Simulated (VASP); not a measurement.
A convergence study with VASP on Li$_{3}$N (alpha): a few settings are varied, all else stays as given below, so the limit is that of these other settings.

```
CELL_PARAMETERS angstrom
      1.82500    -3.16099     0.00000
      1.82500     3.16099     0.00000
      0.00000     0.00000     3.87000
ATOMIC_POSITIONS crystal
  Li 0.33333 0.66667 0.00000
  Li 0.66667 0.33333 0.00000
  Li 0.00000 0.00000 0.50000
  N  0.00000 0.00000 0.00000
```

The numbers are results of PBE GGA, VASP's PBE PAW potentials (set 64) (plane waves; VASP), not measurements. The last row used: 700 eV cut-off, 14×14×12 Γ-centred mesh, second-order Methfessel-Paxton smearing of 0.40 eV, potentials Li_sv N.

```json
[
 {"setting": "ISMEAR = -1, SIGMA = 0.01, 4×4×4 mesh", "E (eV/atom)": "-3.9070", "pressure (GPa)": "-0.78", "irreducible k-points": "12"},
 {"setting": "ISMEAR = -1, SIGMA = 0.2, 4×4×4 mesh", "E (eV/atom)": "-3.9058", "pressure (GPa)": "-0.75", "irreducible k-points": "12"},
 {"setting": "ISMEAR = 0, SIGMA = 0.01, 4×4×4 mesh", "E (eV/atom)": "-3.9070", "pressure (GPa)": "-0.78", "irreducible k-points": "12"},
 {"setting": "ISMEAR = 0, SIGMA = 0.2, 4×4×4 mesh", "E (eV/atom)": "-3.9070", "pressure (GPa)": "-0.78", "irreducible k-points": "12"},
 {"setting": "ISMEAR = 1, SIGMA = 0.01, 4×4×4 mesh", "E (eV/atom)": "-3.9070", "pressure (GPa)": "-0.78", "irreducible k-points": "12"},
 {"setting": "ISMEAR = 1, SIGMA = 0.2, 4×4×4 mesh", "E (eV/atom)": "-3.9069", "pressure (GPa)": "-0.79", "irreducible k-points": "12"},
 {"setting": "ISMEAR = 2, SIGMA = 0.01, 4×4×4 mesh", "E (eV/atom)": "-3.9070", "pressure (GPa)": "-0.78", "irreducible k-points": "12"},
 {"setting": "ISMEAR = 2, SIGMA = 0.2, 4×4×4 mesh", "E (eV/atom)": "-3.9069", "pressure (GPa)": "-0.79", "irreducible k-points": "12"},
 {"setting": "ISMEAR = -1, SIGMA = 0.05, 8×8×7 mesh", "E (eV/atom)": "-3.9088", "pressure (GPa)": "-0.77", "irreducible k-points": "40"},
 {"setting": "ISMEAR = -1, SIGMA = 0.2, 8×8×7 mesh", "E (eV/atom)": "?", "pressure (GPa)": "-0.75", "irreducible k-points": "40"},
 {"setting": "ISMEAR = 0, SIGMA = 0.05, 8×8×7 mesh", "E (eV/atom)": "-3.9088", "pressure (GPa)": "-0.77", "irreducible k-points": "40"},
 {"setting": "ISMEAR = 0, SIGMA = 0.2, 8×8×7 mesh", "E (eV/atom)": "-3.9088", "pressure (GPa)": "-0.77", "irreducible k-points": "40"},
 {"setting": "ISMEAR = 1, SIGMA = 0.05, 8×8×7 mesh", "E (eV/atom)": "-3.9088", "pressure (GPa)": "-0.77", "irreducible k-points": "40"},
 {"setting": "ISMEAR = 1, SIGMA = 0.2, 8×8×7 mesh", "E (eV/atom)": "-3.9089", "pressure (GPa)": "-0.78", "irreducible k-points": "40"},
 {"setting": "ISMEAR = 2, SIGMA = 0.05, 8×8×7 mesh", "E (eV/atom)": "-3.9088", "pressure (GPa)": "-0.77", "irreducible k-points": "40"},
 {"setting": "ISMEAR = 2, SIGMA = 0.2, 8×8×7 mesh", "E (eV/atom)": "-3.9088", "pressure (GPa)": "-0.77", "irreducible k-points": "40"},
 {"setting": "ISMEAR = -1, SIGMA = 0.05, 14×14×12 mesh", "E (eV/atom)": "-3.9089", "pressure (GPa)": "-0.77", "irreducible k-points": "168"},
 {"setting": "ISMEAR = -1, SIGMA = 0.4, 14×14×12 mesh", "E (eV/atom)": "-3.8960", "pressure (GPa)": "-0.44", "irreducible k-points": "168"},
 {"setting": "ISMEAR = 0, SIGMA = 0.05, 14×14×12 mesh", "E (eV/atom)": "-3.9089", "pressure (GPa)": "-0.77", "irreducible k-points": "168"},
 {"setting": "ISMEAR = 0, SIGMA = 0.4, 14×14×12 mesh", "E (eV/atom)": "-3.9088", "pressure (GPa)": "-0.77", "irreducible k-points": "168"},
 {"setting": "ISMEAR = 1, SIGMA = 0.05, 14×14×12 mesh", "E (eV/atom)": "-3.9089", "pressure (GPa)": "-0.77", "irreducible k-points": "168"},
 {"setting": "ISMEAR = 1, SIGMA = 0.4, 14×14×12 mesh", "E (eV/atom)": "-3.9093", "pressure (GPa)": "-0.81", "irreducible k-points": "168"},
 {"setting": "ISMEAR = 2, SIGMA = 0.05, 14×14×12 mesh", "E (eV/atom)": "-3.9089", "pressure (GPa)": "-0.77", "irreducible k-points": "168"},
 {"setting": "ISMEAR = 2, SIGMA = 0.4, 14×14×12 mesh", "E (eV/atom)": "-3.9087", "pressure (GPa)": "-0.77", "irreducible k-points": "168"}
]
```

What belongs in the gaps?

- ISMEAR = -1, SIGMA = 0.2, 8×8×7 mesh, E (eV/atom): -3.9080

Left out are rungs that failed or repeat a setting and relaxations that didn't move; long series are thinned to 24 rows.

The compound is Li3N in the alpha structure. The cell was not relaxed at this level.
